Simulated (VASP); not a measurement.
Data:

```xyz
3
Lattice="0.0000 3.2760 3.2760 3.2760 0.0000 3.2760 3.2760 3.2760 0.0000" Properties=species:S:1:pos:R:3 pbc="T T T"
Na     1.6380     1.6380     1.6380
Na     4.9141     4.9141     5.0141
S      0.0000     0.0000     0.0000
```

Level of theory: PBE GGA, VASP's PBE PAW potentials (set 64) (plane waves; VASP). Run with 480 eV cut-off, 6×6×6 Γ-centred mesh, Gaussian smearing of 0.050 eV, potentials Na_pv S.

Q: Predict the energy per atom (σ→0), largest force, band gap (on the k-mesh) with the smallest direct gap where there is one.

A: 
band gap (on the k-mesh): 2.43 eV
smallest direct gap (on the k-mesh): 2.43 eV
energy per atom (σ→0): -3.322 eV/atom
largest force: 0.216 eV/Å

The absolute energy has meaning only against runs of the same code, potentials and settings.

The compound is Na2S in the antifluorite structure. This cell was strained or had an atom moved on purpose.
